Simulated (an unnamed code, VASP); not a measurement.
# H3C4F (H-CC-H chair under H-CC-F chair, AC): VASP beside the unnamed code

One calculation is typed for both programs; each brings its own data sets. How far apart do they land? Of the first pair: The structure shown is the start of the unnamed-code relaxation below; VASP solves that cell, so the two are compared at the walk's first step.

Calculated with the unnamed code; plane waves, with VASP 6.6.1 beside it; PBE with D3(BJ).

**1. The starting structure**

The cell holds 8 atoms: 3 H, 4 C and 1 F. Cell: a = 2.508 Å, b = 2.508 Å, c = 47.153 Å, α = 90.0°, β = 90.0°, γ = 120.0°. Vacuum lies along c.

**2. The unnamed code: relaxation, PBE with D3(BJ)**

The unnamed code runs on its default PAW (the set named soft_2) files.

The two programs are compared at the cell with which this relaxation starts, whose forces are those of its first step.

Input file input.yaml:

```yaml
crystal:
  lattice:
    - [2.508, 0.0, 0.0]
    - [-1.254, 2.1719917127, 0.0]
    - [0.0, 0.0, 47.153333335]
  atoms:
    - { symbol: H, position: [0.6666666667, 0.3333333333, 0.4146048353] }
    - { symbol: C, position: [0.6666666667, 0.3333333333, 0.4372967624] }
    - { symbol: C, position: [0.3333333333, 0.6666666667, 0.4480418493] }
    - { symbol: H, position: [0.3333333333, 0.6666666667, 0.4707337763] }
    - { symbol: F, position: [0.3333333333, 0.6666666667, 0.5237522974] }
    - { symbol: C, position: [0.3333333333, 0.6666666667, 0.5519581507] }
    - { symbol: C, position: [0.0, 0.0, 0.5627032376] }
    - { symbol: H, position: [0.0, 0.0, 0.5853951647] }
  periodic: [true, true, false]
kpoints:
  mp_grid: { grid: [18, 18, 1] }
hamiltonian:
  xc: pbe
  dispersion: d3bj
scf:
  occupations: { method: fermi_dirac, width: 0.05 }
  convergence: { dr2_threshold: 1.0e-09 }
relax:
  f_tol: 0.004
  max_steps: 90
  cell: {}
output:
  write_potential: true
  write_density: true
  volumetric_format: npy
```

Started as:

```console
$ dft run input.yaml --threads 2 --pin off --max-ram 3072MiB --backend cpu --events-out ev --progress --plain --runs-dir out
```

Numbers of over 12 decimals in the logs are rounded to 6 here.

What it wrote:

```text
Warning: relax.cell: scf.convergence.dr2_threshold = 1e-9 eV is looser than the 2.45456866158e-10 eV advised for a relaxation that steers and ends on the stress (1e-10 eV for each atom of the cell: 8, times the square of relax.cell.stress_2d_tol = 0.05 N/m over 18.1 Å (the atoms' height at the walk's start and 5 Å past either face), 2.770e-2 GPa, over a crystal's default 0.05). What an SCF threshold leaves in a stress goes as its square root, and in the free energy as the threshold itself, and one threshold admits the most on a small cell: [figures from the program's tests cut] Set scf.convergence.dr2_threshold to 2.45456866158e-10 eV or tighter. [rest of the remark cut]
Engine: dft, x86_64-unknown-linux-gnu
Pseudopotentials: kind: paw
Pseudopotential: H, paw, valence charge 1, recommended cutoff 420 eV (normal), H.paw
Pseudopotential: C, paw, valence charge 4, recommended cutoff 420 eV (normal), C.paw
Pseudopotential: F, paw, valence charge 7, recommended cutoff 420 eV (normal), F.paw
Functional definition: PBE
  parameter kappa = 0.804
  parameter beta = 0.066725
  exchange = pbe_x(kappa = kappa, mu = beta*pi^2/3)
  correlation = pbe_c(beta = beta)
Crystal: 8 atoms, lattice volume = 256.861 Å³
Basis set: ecut = 420 eV, 5011 PW (Γ), exchange–correlation on 36×36×640 points (8 copies of the dense FFT grid, shifted against one another)
Bands: 21, of which v1, the nominal top of the filled ones, is band 13 counted from 1 (12 counted from 0)
Symmetry: 6 space group operations
Space group: P3m1 (ITA 156), of the structure as read, at distance tolerance 6.4e-5 Å
k-points: 37 of 324 (time reversal used)
Non-local potential: H, projectors of the file, l = 0: 2, l = 1: 1
Non-local potential: C, projectors of the file, l = 0: 2, l = 1: 2, l = 2: 1
Non-local potential: F, projectors of the file, l = 0: 2, l = 1: 2, l = 2: 1
PAW form: soft (Blöchl's): semilocal exchange-correlation on the pseudo side does not see the compensation charge
PAW one-centre angular grid: H, 110 points (default); XC on 64 Gauss nodes
PAW one-centre angular grid: C, 110 points (default); XC on 64 Gauss nodes
PAW one-centre angular grid: F, 110 points (default); XC on 64 Gauss nodes
Initial density: superposition of atomic densities (neutral atoms: chi_scale 0, normalization atom), corrected by the library's trained network
Initial wavefunctions: pseudopotential atomic-orbital guess
Functional: x = pbe(κ = 0.804, μ = 0.219515), c = pbe(β = 0.066725)
SCF iter   1: F=—  HF=-1859.702799 eV  |F-HF|=—  |Δ(HF+E_count)|=         —  Δρ=3.15e-3  dr2=1.96e-1  ethr=1.77e-3  ⟨swp⟩=12.4  Hψ=6558  notcnv=0  defer=16
preconditioner: auto → Resta (q_TF=auto, 1.863 Å⁻¹)  ε∞=1.6  [insulator: Δε(μ)=2.179 eV  Ē_g=14.916 eV  σ=0.050 eV  W_gap=1.00  n_scr=26 (ndim 8)  ℏωp=11.4 eV  f_vac=0.770  D(μ)=0.00/eV (n_scr^D=0)  ε∞_Penn≈1.6  vacuum switching on, ρ_ref=1.6e-2 e/Å³]
SCF iter   2: F=—  HF=-1859.666555 eV  |F-HF|=—  |Δ(HF+E_count)|=   3.62e-2  Δρ=4.16e-3  dr2=7.52e-1  ethr=7.52e-4  ⟨swp⟩=3.8  Hψ=1650  notcnv=0  defer=107  recentre
preconditioner: auto → LDOS  [metal: Δε(μ)=0.057 eV  Ē_g=14.137 eV  σ=0.050 eV  W_gap=0.27  n_scr=26 (ndim 8)  ℏωp=11.4 eV  f_vac=0.773  D(μ)=0.62/eV (n_scr^D=8)  β→1.0]
SCF iter   3: F=—  HF=-1859.679591 eV  |F-HF|=—  |Δ(HF+E_count)|=   1.30e-2  Δρ=2.09e-3  dr2=1.41e-1  ethr=7.52e-4  ⟨swp⟩=3.0  Hψ=1554  notcnv=0  defer=85
SCF iter   4: F=—  HF=-1859.651326 eV  |F-HF|=—  |Δ(HF+E_count)|=   2.83e-2  Δρ=1.52e-3  dr2=6.81e-2  ethr=5.42e-4  ⟨swp⟩=2.2  Hψ=1274  notcnv=0  defer=93
SCF iter   5: F=—  HF=-1859.644724 eV  |F-HF|=—  |Δ(HF+E_count)|=   6.60e-3  Δρ=1.35e-3  dr2=1.97e-1  ethr=2.62e-4  ⟨swp⟩=4.9  Hψ=1664  notcnv=0  defer=108  recentre
SCF iter   6: F=—  HF=-1859.638772 eV  |F-HF|=—  |Δ(HF+E_count)|=   5.95e-3  Δρ=6.16e-4  dr2=2.48e-2  ethr=2.62e-4  ⟨swp⟩=2.9  Hψ=1328  notcnv=0  defer=93
SCF iter   7: F=—  HF=-1859.636816 eV  |F-HF|=—  |Δ(HF+E_count)|=   1.96e-3  Δρ=1.64e-4  dr2=3.33e-3  ethr=9.56e-5  ⟨swp⟩=2.2  Hψ=952  notcnv=0  defer=93
SCF iter   8: F=—  HF=-1859.636690 eV  |F-HF|=—  |Δ(HF+E_count)|=   1.26e-4  Δρ=8.23e-5  dr2=7.11e-4  ethr=1.28e-5  ⟨swp⟩=2.0  Hψ=1210  notcnv=0  defer=85
SCF iter   9: F=—  HF=-1859.636665 eV  |F-HF|=—  |Δ(HF+E_count)|=   2.48e-5  Δρ=1.74e-5  dr2=2.82e-5  ethr=2.73e-6  ⟨swp⟩=1.9  Hψ=923  notcnv=0  defer=85
[...]
SCF iter   4: F=—  HF=-1859.810489 eV  |F-HF|=—  |Δ(HF+E_count)|=   1.01e-5  Δρ=6.18e-6  dr2=5.25e-6  ethr=5.96e-8  ⟨swp⟩=1.5  Hψ=807  notcnv=0  defer=3
[...]
SCF iter   8: F=—  HF=-1859.810478 eV  |F-HF|=—  |Δ(HF+E_count)|=   2.74e-6  Δρ=1.48e-6  dr2=2.79e-7  ethr=3.75e-9  ⟨swp⟩=1.3  Hψ=786  notcnv=0  defer=3
SCF iter   9: F=—  HF=-1859.810477 eV  |F-HF|=—  |Δ(HF+E_count)|=   3.30e-7  Δρ=1.17e-6  dr2=1.91e-7  ethr=1.07e-9  ⟨swp⟩=1.5  Hψ=832  notcnv=0  defer=3
SCF iter  10: F=—  HF=-1859.810478 eV  |F-HF|=—  |Δ(HF+E_count)|=   7.47e-7  Δρ=1.84e-7  dr2=1.37e-9  ethr=7.36e-10  ⟨swp⟩=1.3  Hψ=802  notcnv=0  defer=3
iter 11 met the thresholds in force, and the SCF goes on: an eigenvalue changes by 2.70 meV, over its tolerance of 1.16 meV (output.eigenvalues, Limitations)
SCF iter  11: F=-1859.810478 eV  HF=-1859.810478 eV  |F-HF|=3.52e-9  |Δ(HF+E_count)|=   3.76e-9  Δρ=1.21e-7  dr2=1.81e-10  ethr=3.85e-12  ⟨swp⟩=18.2  Hψ=6650  notcnv=0
iter 12 met the thresholds in force, and the SCF goes on: an eigenvalue changes by 1.16 meV, over its tolerance of 1.03 meV (output.eigenvalues, Limitations)
SCF iter  12: F=-1859.810478 eV  HF=-1859.810478 eV  |F-HF|=1.80e-9  |Δ(HF+E_count)|=   1.85e-9  Δρ=8.33e-8  dr2=2.64e-11  ethr=1.00e-12  ⟨swp⟩=6.7  Hψ=4311  notcnv=0
Mixer restart at iter 12: flushing history
SCF iter  13: F=-1859.810478 eV  HF=-1859.810478 eV  |F-HF|=1.12e-9  |Δ(HF+E_count)|=   1.89e-9  Δρ=1.78e-7  dr2=1.19e-9  ethr=1.00e-12  ⟨swp⟩=2.0  Hψ=1190  notcnv=0  κ⁻¹=1.0e0(r=1)
SCF iter  14: F=-1859.810478 eV  HF=-1859.810478 eV  |F-HF|=5.30e-10  |Δ(HF+E_count)|=  7.66e-11  Δρ=1.21e-7  dr2=5.59e-10  ethr=1.00e-12  ⟨swp⟩=7.7  Hψ=4622  notcnv=0
SCF 9 converged in 14 iterations: F = -1859.810478 eV  dr2 = 5.59e-10
relax step   9: F+E_penalty+E_count = -1859.81047821 eV  Δ(F+E_penalty+E_count) = -3.529e-4 eV  max|allowed force component| = 3.054e-3 eV/Å  Δτ_max = 0.0000 Å  P = +0.021 N/m  Ω = 265.017 Å³  fix = [c, alpha, beta]  reactions: c +0.000 N/m  stress off target by 2.08e-2 N/m on what of the cell is left free  SCF on the basis re-selected at this cell (its energy is not comparable with the rows above)  (14 SCF iters)
basis re-selected at this cell: Δ(F+E_penalty+E_count) = -3.529e-4 eV, ΔP = +0.005 N/m vs the last step (what re-selecting the basis moved, of the pressure what is left beyond the Pulay correction that the steps carried, after the strain that the cell walked since its last selection, with what the two solves' SCF thresholds leave and, on support functions, any second-order correction that the steps lacked; it is no m [...]
WARN: The output density's exchange-correlation potential varies sharply where the density is thin. Do not read a vacuum level from v_tot or v_xc, or from such a field of the output density. On a cell that repeats whose density bears no net charge and no dipole along the vacuum's axis use v_es (v_loc + v_h of the components); under efield.dipole_correction with no amplitude use v_es + v_field, which holds any externa [...]
SCF converged after 14 iterations
an eigenvalue changed by more than its tolerance at an iteration that met the thresholds in force, so the SCF went on 2 times, its first undamped step at iteration 12: the last check found none over its tolerance
Free energy (F): -1859.810478 eV
Harris-Foulkes:  -1859.810478 eV  (|F-HF|=5.30e-10)
Internal energy: -1859.808037 eV  (E = F + TS)
E sigma→0 (E₀):  -1859.809257 eV
Entropy (-TS):   -0.002442 eV (-0.305 meV/atom)
Fermi energy:    -3.150393 eV
--- Per-component energies (eV) ---
  E_band       = -334.525625
  E_kinetic    = 613.401525
  E_local      = -97736.062110  (includes V_loc(G=0)·N_el)
  E_nonlocal   = 185.259776
  E_hartree    = 48537.007272
  E_xc         = -299.892480
  E_vxc        = -376.526320  (∫ρ·V_xc dr)
  E_paw        = -598.949035  (= ΣΔE_a)
  E_vpaw       = -94.609025  (= ΣTr[D̂ρ^β])
  E_aug_tail   = -0.001986  (compensation charges beyond the density's cutoff)
  E_ewald      = 47440.024403
  E_disp       = -0.595402  (pairwise vdW)
  E_smearing   = -0.002442  (= −TS)
  E_closure    = -0.000000  (closes the sum)
  Σ components = -1859.810478   (vs F -1859.810478, Δ=0.00e0)
--- Forces (eV/Å), atoms counted from 1 ---
  atom   1  H      0.00000000    -0.00000000     0.00116133
  atom   2  C      0.00000000     0.00000000     0.00013070
  atom   3  C     -0.00000000    -0.00000000     0.00086759
  atom   4  H      0.00000000     0.00000000    -0.00177113
  atom   5  F      0.00000000    -0.00000000    -0.00305568
  atom   6  C      0.00000000     0.00000000     0.00045710
  atom   7  C      0.00000000    -0.00000000     0.00201866
  atom   8  H      0.00000000     0.00000000     0.00018140
  max |Σ_I F_I| component: 1.00e-5 eV/Å
--- 2D stress c σ (N/m, compression-positive) ---
        0.020817      -0.000000      -0.000000
       -0.000000       0.020817       0.000000
       -0.000000       0.000000       0.000000
  P = ½ c Tr σ = 0.0208 N/m
--- Band table (eV; the first three rows and the last of 37) ---
  k-point 0: bands = [... 9 lower, -5.9157, -5.8414, -3.1906, -3.1000, -3.1000, -1.8700, -1.2876, -0.5282, ... 4 higher]
  k-point 1: bands = [... 9 lower, -6.0109, -5.8113, -3.4559, -3.2466, -3.0953, -1.7725, -1.1889, -0.4246, ... 4 higher]
  k-point 2: bands = [... 9 lower, -6.2522, -5.7336, -4.3881, -3.6345, -2.8224, -1.4853, -0.8993, -0.1297, ... 4 higher]
  k-point 36: bands = [... 9 lower, -9.3742, -8.4549, -7.1324, -7.1029, 2.1291, 2.6342, 4.3290, 5.0113, ... 4 higher]
  the weakly bound empty levels are not read free of the cell's end (no_gap_told)
--- Relaxed structure (7 steps of the walk, 7 accepted, 2 SCFs on fresh bases) ---
  F+E_penalty+E_count = -1859.81047821 eV   max|allowed force component| = 3.054e-3 eV/Å   (the final SCF, on the basis selected at the relaxed cell)
  cell:  # Å, volume = 265.0171 Å³
    - [2.547507, 0, 0]
    - [-1.273754, 2.206206, 0]
    - [0, 0, 47.153333335]
  atoms:
    - { symbol: H, position: [0.666667, 0.333333, 0.412926] }
    - { symbol: C, position: [0.666667, 0.333333, 0.436439] }
    - { symbol: C, position: [0.333333, 0.666667, 0.446220] }
    - { symbol: H, position: [0.333333, 0.666667, 0.469679] }
    - { symbol: F, position: [0.333333, 0.666667, 0.524492] }
    - { symbol: C, position: [0.333333, 0.666667, 0.553717] }
    - { symbol: C, position: [-1.5879048181562958e-17, -3.2381504885438706e-17, 0.563792] }
    - { symbol: H, position: [-1.4100771176747563e-17, -3.2381504885438725e-17, 0.587222] }
```

The job ended after 68 s (2 threads of Intel Xeon Platinum 8488C (Sapphire Rapids), shared host; peak memory 0.64 GiB).

Reading the cycles: dr2 is the Hartree energy of the density residual (eV), the measure of convergence; HF is the Harris–Foulkes estimate of the energy, which meets the free energy F at convergence.

(Continued in part 2 of 2.)

[Lines on the potential files, build, host, timing and source positions are cut from VASP's logs without a mark.]

[Logs are printed without paths, hosts, clocks, repeated set-up lines and the standing remarks that a program may print on its own settings, such as how far it seeks lower states.]

[Hosts, paths, dates, database ids (printed as entryN), source tags and the programs' standing remarks are cut or masked in the printed files.]

[VASP runs that did not converge can be left out without a line of their own.]
